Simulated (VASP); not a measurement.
# Li16H3C in VASP: a series of runs, part 2 of 2

VASP 6.6.1.

### 3 Single point, PBE+D3(BJ)

Input file INCAR:

```
SYSTEM = Li16H3C
PREC = Accurate
ENCUT = 520
EDIFF = 1E-6
ISMEAR = 0
SIGMA = 0.05
LREAL = Auto
LASPH = .True.
NELM = 80
ALGO = Normal
ISIF = 2
LWAVE = .False.
LCHARG = .False.
GGA = PE
IVDW = 12
NBANDS = 44
```

Input file KPOINTS:

```
Automatic mesh
0
Gamma
  3 3 1
  0 0 0
```

Input file POSCAR:

```
Li16H3C
1.0
    6.9800000000      0.0000000000      0.0000000000
    3.4900000000      4.9356050000      0.0000000000
    0.0000000000      0.0000000000     18.4034080000
Li C H
16 1 3
Direct
   -0.2500000507      0.5000001013      0.0543377618
    0.2499999493      0.5000001013      0.0543377618
   -0.2500000000      1.0000000000      0.0543377618
    0.2500000000      1.0000000000      0.0543377618
    0.0167562698     -0.0269999321      0.1794311141
    0.5501171806     -0.1006292035      0.1712943603
    0.0522265595      0.4488849898      0.1827238194
    0.4984100390      0.4384054234      0.1792237612
   -0.2569302788      0.4936138528      0.2923008065
    0.2256619045      0.5687114346      0.3219164081
   -0.2815433051      1.0267235729      0.2961435730
    0.2685212431      1.0234893189      0.2966364708
    0.0336044499      0.0127504126      0.4255709051
    0.4213440283      0.1283589347      0.4217154236
   -0.0909298482      0.5868384930      0.4087024534
    0.5032445237      0.5466401789      0.4198462046
    0.2040941710      0.5613554975      0.4450749013
    0.1417657899      0.3202197096      0.4516890024
    0.3414366559      0.4626670894      0.4885997202
    0.0451374877      0.6989361993      0.4793123643
```

Potentials or basis: VASP PAW PBE potentials, release 64 (Li_sv, C, H).

Run with:

```
cat potpaw_PBE.64/Li_sv/POTCAR potpaw_PBE.64/C/POTCAR potpaw_PBE.64/H/POTCAR > POTCAR
mpirun -np 1 vasp_std > vasp.out
```

OUTCAR:

```text
SYSTEM = Li16H3C
   PREC = Accurate
   ENCUT = 520
   EDIFF = 1E-6
   ISMEAR = 0
   LREAL = Auto
   LASPH = .True.
   NELM = 80
   ISIF = 2
   GGA = PE
   IVDW = 12
 IVDW          = 12

 ion  position               nearest neighbor table
   1  0.750  0.500  0.054-
   2  0.250  0.500  0.054-
   3  0.750  0.000  0.054-
   4  0.250  0.000  0.054-
   5  0.017  0.973  0.179-
   6  0.550  0.899  0.171-
   7  0.052  0.449  0.183-
   8  0.498  0.438  0.179-
   9  0.743  0.494  0.292-
  10  0.226  0.569  0.322-  17 2.27  16 2.59
  11  0.718  0.027  0.296-
  12  0.269  0.023  0.297-
  13  0.034  0.013  0.426-  17 2.29
  14  0.421  0.128  0.422-  18 1.69  17 2.18
  15  0.909  0.587  0.409-  18 1.68  17 2.08
  16  0.503  0.547  0.420-  17 2.09  10 2.59
  17  0.204  0.561  0.445-  20 1.12  19 1.12  15 2.08  16 2.09  14 2.18  10 2.27  13 2.29
  18  0.142  0.320  0.452-  15 1.68  14 1.69
  19  0.341  0.463  0.489-  17 1.12
  20  0.045  0.699  0.479-  17 1.12

  LATTYP: Found a base centered orthorhombic cell.
 ALAT       =     6.9800000000
 B/A-ratio  =     1.4142134670
 C/A-ratio  =     2.6365914040

  Lattice vectors:

 A1 = (   3.4900000000,  -4.9356050000,   0.0000000000)
 A2 = (   3.4900000000,   4.9356050000,   0.0000000000)
 A3 = (   0.0000000000,   0.0000000000,  18.4034080000)

Analysis of symmetry for initial positions (statically):
=====================================================================
 Subroutine PRICEL returns:
 Original cell was already a primitive cell.

 Routine SETGRP: Setting up the symmetry group for a
 base centered orthorhombic supercell.

 Subroutine GETGRP returns: Found  1 space group operations
 (whereof  1 operations were pure point group operations)
 out of a pool of  8 trial point group operations.

The static configuration has the point symmetry C_1 .

Analysis of symmetry for dynamics (positions and initial velocities):
=====================================================================
 Subroutine PRICEL returns:
 Original cell was already a primitive cell.

 Routine SETGRP: Setting up the symmetry group for a
 base centered orthorhombic supercell.

 Subroutine GETGRP returns: Found  1 space group operations
 (whereof  1 operations were pure point group operations)
 out of a pool of  8 trial point group operations.

The dynamic configuration has the point symmetry C_1 .

 Subroutine INISYM returns: Found  1 space group operations
 (whereof  1 operations are pure point group operations),
 and found     1 'primitive' translations

----------------------------------------------------------------------------------------

                                     Primitive cell

  volume of cell :     634.0070

  direct lattice vectors                    reciprocal lattice vectors
     6.980000000  0.000000000  0.000000000     0.143266476 -0.101304703  0.000000000
     3.490000000  4.935605000  0.000000000     0.000000000  0.202609407  0.000000000
     0.000000000  0.000000000 18.403408000     0.000000000  0.000000000  0.054337762
[... 71 lines left out ...]
 ===========================================

 Found      5 irreducible k-points:

 Following reciprocal coordinates:
            Coordinates               Weight
  0.000000  0.000000  0.000000      1.000000
  0.333333  0.000000  0.000000      2.000000
  0.333333  0.333333  0.000000      2.000000
  0.000000  0.333333  0.000000      2.000000
 -0.333333  0.333333  0.000000      2.000000
   k-points           NKPTS =      5   k-points in BZ     NKDIM =      5   number of bands    NBANDS=     44
   number of dos      NEDOS =    301   number of ions     NIONS =     20
   total plane-waves  NPLWV = 362880
   dimension x,y,z NGX =    54 NGY =   48 NGZ =  140
   dimension x,y,z NGXF=   108 NGYF=   96 NGZF=  280
   ions per type =              16   1   3
   NGX,Y,Z   is equivalent  to a cutoff of  12.86, 13.20, 12.65 a.u.
   NGXF,Y,Z  is equivalent  to a cutoff of  25.72, 26.40, 25.29 a.u.
 SYSTEM =  Li16H3C
   PREC   = accura    normal or accurate (medium, high low for compatibility)
   ISTART =      0    job   : 0-new  1-cont  2-samecut
   ICHARG =      2    charge: 1-file 2-atom 10-const
   ISPIN  =      1    spin polarized calculation?
   LNONCOLLINEAR =      F non collinear calculations
   LSORBIT =      F    spin-orbit coupling
   LASPH  =      T    aspherical Exc in radial PAW
   ENCUT  =  520.0 eV  38.22 Ry    6.18 a.u.  12.98 11.24 34.22*2*pi/ulx,y,z
   NELM   =     80;   NELMIN=  2; NELMDL= -5     # of ELM steps
   EDIFF  = 0.1E-05   stopping-criterion for ELM
   LREAL  =      T    real-space projection
   EDIFFG = 0.1E-04   stopping-criterion for IOM
   NSW    =      0    number of steps for IOM
   IBRION =     -1    ionic relax: 0-MD 1-quasi-New 2-CG
   NFREE  =      0    steps in history (QN), initial steepest desc. (CG)
   ISIF   =      2    stress and relaxation
   ISYM   =      2    0-nonsym 1-usesym 2-fastsym
   POTIM  = 0.5000    time-step for ionic-motion
   TEBEG  =    0.0;   TEEND  =   0.0 temperature during run
   PSTRESS=    0.0 pullay stress
   NELECT =      55.0000    total number of electrons
   NUPDOWN=      -1.0000    fix difference up-down
   EMIN   =  10.00;   EMAX   =-10.00  energy-range for DOS
   EFERMI =   0.00;   METHOD = LEGACY
   ISMEAR =     0;   SIGMA  =   0.05  broadening in eV -4-tet -1-fermi 0-gaus
   EFERMI_NEDOS =   21; number of points for ismear=-14 and -15
   IALGO  =     38    algorithm
   IMIX   =      4    mixing-type and parameters
     AMIX     =   0.40;   BMIX     =  1.00
     AMIX_MAG =   1.60;   BMIX_MAG =  1.00
  volume/ion in A,a.u.               =      31.70       213.92
  Fermi-wavevector in a.u.,A,eV,Ry     =   0.724710  1.369504  7.145846  0.525205
  Thomas-Fermi vector in A             =   1.815248
   LORBIT       =      0    0 simple, 1 ext, 2 COOP (PROOUT), +10 PAW based schemes
   GGA     = PE    functional components
   LHFCALC =     F    Hartree Fock is set to
   AEXX    =    0.0000 exact exchange contribution
   IVDW    =    12    specifies the selected vdW correction
   LEPSILON=     F    determine dielectric tensor
   LRPA    =     F    only Hartree local field effects (RPA)
 non-spin polarized calculation
 Gauss-broadening in eV      SIGMA  =   0.05
  energy-cutoff  :      520.00
  volume of cell :      634.01
 maximum number of plane-waves:     17087
 NGX is ok and might be reduce to    54
   NGX = 25   NGY = 23   NGZ = 69

 number of electron      54.9999973 magnetization

 Free energy of the ion-electron system (eV)
  ---------------------------------------------------
  ext. energy  EPLUGINS =         0.00000000
  ---------------------------------------------------
  free energy    TOTEN  =       -47.28916277 eV

  energy without entropy =      -47.27714521  energy(sigma->0) =      -47.28315399

 E-fermi :  -0.8923     XC(G=0):  -4.5480

 val. band max:       -0.9173639096   @ k =   0.0000   0.0000   0.0000
 cond. band min:      -0.8550716622   @ k =   0.0000   0.3333   0.0000
 fundamental gap:      0.0622922473
 Fermi energy:        -0.8923346202

 k-point     1 :       0.0000    0.0000    0.0000
  band No.  band energies     occupation
      1     -47.9837      2.00000
      2     -47.9212      2.00000
      3     -47.8979      2.00000
      4     -47.8230      2.00000
      5     -47.5664      2.00000
      6     -47.5003      2.00000
[... 199 lines left out ...]
     38       1.7292      0.00000
     39       1.8792      0.00000
 [bands above 39 left out]

------------------------ aborting loop because EDIFF is reached ----------------------------------------

 Edisp (eV)   -2.42436

 E8    (eV) :    -1.0132

  FORCE on cell =-STRESS in cart. coord.  units (eV):
  Direction    XX          YY          ZZ          XY          YZ          ZX
  --------------------------------------------------------------------------------------
  -------------------------------------------------------------------------------------
  Total      -1.99501    -3.98281    -0.18969    -1.07577    -0.02530    -0.00191
  in kB      -5.04152   -10.06481    -0.47936    -2.71853    -0.06393    -0.00482
  external pressure =       -5.20 kB  Pullay stress =        0.00 kB

 VOLUME and BASIS-vectors are now :
 -----------------------------------------------------------------------------
  energy-cutoff  :      520.00
  volume of cell :      634.01
      direct lattice vectors                 reciprocal lattice vectors
     6.980000000  0.000000000  0.000000000     0.143266476 -0.101304703  0.000000000
     3.490000000  4.935605000  0.000000000     0.000000000  0.202609407  0.000000000
     0.000000000  0.000000000 18.403408000     0.000000000  0.000000000  0.054337762

 POSITION                                       TOTAL-FORCE (eV/Angst)
 -----------------------------------------------------------------------------------
      6.98000      2.46780      1.00000        -0.005159     -0.036524      0.085798
      3.49000      2.46780      1.00000        -0.036380      0.007919     -0.095845
      5.23500      0.00000      1.00000         0.016369      0.018769      0.024085
      1.74500      0.00000      1.00000         0.022709      0.015589     -0.026540
      3.51273      4.80234      3.30214         0.003591      0.002750     -0.001125
      6.97862      4.43894      3.15240         0.000526     -0.003917      0.000779
[... 12 lines left out ...]
      3.99794      2.28354      8.99190         0.014435     -0.006706      0.025286
      2.75435      3.44967      8.82098        -0.021773      0.017192      0.020227
 -----------------------------------------------------------------------------------
    total drift:                                0.005527      0.001417     -0.009447

  FREE ENERGIE OF THE ION-ELECTRON SYSTEM (eV)
  ---------------------------------------------------
  free  energy   TOTEN  =       -49.7135236558 eV

  energy  without entropy=      -49.7015060880  energy(sigma->0) =      -49.70751487
```

Run time: 4.3 min. Hardware: 1 thread of Intel Xeon 6975P-C (Granite Rapids), shared host; peak memory 0.71 GiB.

What came out:

```yaml
Free_energy: -49.7135 eV
Largest_force: 0.103 eV/Å
Band_gap_on_the_k_mesh: zero (an odd number of electrons rules out a gap without spin polarisation)
Dispersion_energy_per_atom: -0.121 eV
```

Forces in eV/Å, atoms in the order of the input:
```
Li  -0.005 -0.037  0.086
Li  -0.036  0.008 -0.096
Li   0.016  0.019  0.024
Li   0.023  0.016 -0.027
Li   0.004  0.003 -0.001
Li   0.001 -0.004  0.001
Li  -0.001  0.000 -0.002
Li   0.001 -0.004 -0.004
Li   0.001  0.001  0.001
Li  -0.001  0.000 -0.021
Li   0.002 -0.002  0.000
Li   0.002  0.003  0.005
Li   0.017 -0.022 -0.002
Li   0.018 -0.010 -0.002
Li  -0.005  0.010 -0.003
Li  -0.018  0.014  0.002
C    0.004 -0.013 -0.014
H   -0.014  0.009  0.009
H    0.014 -0.007  0.025
H   -0.022  0.017  0.020
```

Caveat: the k points lie up to 0.37 Å⁻¹ apart, too coarse for converged energies and pressures of a metal; the cutoff is under 1.25 times the usual one of these potentials, so pressure, stress and relaxed cells hold a basis-set (Pulay) error; there is no dipole correction, which matters where the two faces differ.

The gap in the log of VASP goes by the Fermi energy; the results here count the filled bands.